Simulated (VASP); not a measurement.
Given:

```
CaO
1.0
    0.00000     2.38803     2.38803
    2.38803     0.00000     2.38803
    2.38803     2.38803     0.00000
Ca O
1 1
Direct
  0.00000   0.00000   0.00000
  0.50000   0.50000   0.50000
```

All values below come from PBEsol GGA, VASP's PBE PAW potentials (set 64) (plane waves; VASP). Numerical set-up: 600 eV cut-off, 12×12×12 Γ-centred mesh, Gaussian smearing of 0.050 eV, potentials Ca_sv O.

Each row applies one change to this cell, which was relaxed at other settings and keeps the small stress of the first row; at a fixed cut-off the stress holds a Pulay part, so it need not integrate to ΔE exactly. Stress is in GPa, positive when the cell is compressed; gaps are those on the k-mesh, and 0.00 means metallic.

| change | ΔE (meV/atom) | σxx | σyy | σzz | largest shear component, with its sign (GPa) | gap (eV) |
|---|---|---|---|---|---|---|
| none | 0.0 | -0.09 | -0.09 | -0.09 | 0.00 | 3.53 |
| shear strain γ_xy = +0.5 % | 0.1 | -0.09 | -0.09 | -0.09 | -0.38 | 3.52 |
| shear strain γ_xy = -0.5 % | 0.1 | -0.09 | -0.09 | -0.09 | 0.38 | 3.52 |
| shear strain γ_xy = +1.0 % | 0.3 | -0.08 | -0.08 | -0.09 | -0.77 | 3.51 |
| shear strain γ_xy = -1.0 % | 0.3 | -0.08 | -0.08 | -0.09 | 0.77 | 3.51 |
| shear strain γ_xy = +1.5 % | 0.7 | -0.08 | -0.08 | -0.10 | -1.15 | 3.50 |
| shear strain γ_xy = -1.5 % | 0.7 | -0.08 | -0.08 | -0.10 | 1.15 | 3.50 |
| shear strain γ_xy = +2.0 % | 1.3 | -0.07 | -0.07 | -0.11 | -1.53 | 3.49 |
| shear strain γ_xy = -2.0 % | 1.3 | -0.08 | -0.08 | -0.11 | 1.53 | 3.49 |
| shear strain γ_xy = +2.5 % | 2.0 | -0.07 | -0.07 | -0.13 | -1.92 | 3.48 |
| shear strain γ_xy = -2.5 % | 2.0 | -0.07 | -0.07 | -0.13 | 1.92 | 3.48 |
| shear strain γ_xy = +3.0 % | 2.9 | -0.06 | -0.06 | -0.15 | -2.30 | 3.47 |
| shear strain γ_xy = -3.0 % | 2.9 | -0.06 | -0.06 | -0.15 | 2.30 | 3.47 |

Failed runs are left out, and for metals the shear rows, which the mesh's noise covers.

The compound is CaO in the rock salt structure.
